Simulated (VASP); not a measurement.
VASP runs on Bi share one base input (PBE GGA, plane waves, VASP's PBE PAW potentials (set 64)) and change the settings named in each case.

POSCAR:
```
Bi
4.481750
  1.0000000000   0.0000000000   0.0000000000
 -0.5000000000   0.8660255481   0.0000000000
  0.0000000000   0.0000000000   5.6905896134
Bi
6
Direct
  0.6666670000   0.3333330000   0.3136790000
  0.0000000000   0.0000000000   0.3763010000
  0.3333330000   0.6666670000   0.4686870000
  0.6666670000   0.3333330000   0.5313130000
  0.0000000000   0.0000000000   0.6236990000
  0.3333330000   0.6666670000   0.6863210000
```

### KPOINTS
```
kpoints
0
Gamma
 5 5 1
```

### INCAR
```
LWAVE=F
ISIF=2
ENCUT=300   # plane-wave cut-off (eV)
LCHARG=F
PREC=Accurate
EDIFF=1E-6
ISMEAR=-1   # Fermi-Dirac
LASPH=T
LREAL=F   # projection in real space or not
LMAXMIX=4   # l cut-off of mixed one-centre charges
ALGO=Normal   # blocked Davidson
GGA=PE   # PBE
NELM=100   # most electronic steps
SYSTEM=Bi
SIGMA=0.1
```

POTCAR, in this order: Bi_d (PBE.64 set). Program: vasp_std.

```
change                                                                                                                                                              E(σ→0) (eV/atom)  largest force (eV/Å)    −TS (eV)
------------------------------------------------------------------------------------------------------------------------------------------------------------------  ----------------  --------------------  ----------
base run                                                                                                                                                                     -3.8203                 0.344     -0.0350
GGA = PS                                                                                                                                                                     -4.2102                 0.041     -0.0361
GGA_COMPAT = .FALSE., LNONCOLLINEAR = .TRUE., LSORBIT = .TRUE., MAGMOM = 0.0 0.0 0.0 0.0 0.0 0.0 0.0 0.0 0.0 0.0 0.0 0.0 0.0 0.0 0.0 0.0 0.0 0.0, program vasp_ncl           -4.6145            (withheld)  (withheld)
KPOINTS 3×3×1 Γ-centred mesh                                                                                                                                                 -3.7915                 0.096     -0.0577
```

Question: Some entries are withheld; supply them.

Answer: 
- GGA_COMPAT = .FALSE., LNONCOLLINEAR = .TRUE., LSORBIT = .TRUE., MAGMOM = 0.0 0.0 0.0 0.0 0.0 0.0 0.0 0.0 0.0 0.0 0.0 0.0 0.0 0.0 0.0 0.0 0.0 0.0, program vasp_ncl, largest force (eV/Å): 0.440
- GGA_COMPAT = .FALSE., LNONCOLLINEAR = .TRUE., LSORBIT = .TRUE., MAGMOM = 0.0 0.0 0.0 0.0 0.0 0.0 0.0 0.0 0.0 0.0 0.0 0.0 0.0 0.0 0.0 0.0 0.0 0.0, program vasp_ncl, −TS (eV): -0.0750

Energies of different potentials or functionals have different zeros.  The cell holds a wide vacuum, so values per volume refer to the whole cell. Unless said otherwise, spin-orbit coupling is left out, though it shifts the bands of the heavy elements here.

Left out are runs that ran out of time, are held back, or changed the cell or the kind of run, fixed moments of cells without a moment, rows past the twelfth, gaps on odd meshes, pressures of charged cells and columns that move by less than the noise.

The cell is an unrelaxed thin cut with vacuum, built from a generated structure. Its forces and −TS aren't converged with the k-mesh: from 3×3×1 to 5×5×1 the largest force moves more than it does with spin-orbit coupling, so the values hold for the 5×5×1 mesh only and don't give the converged size of the spin-orbit effect.
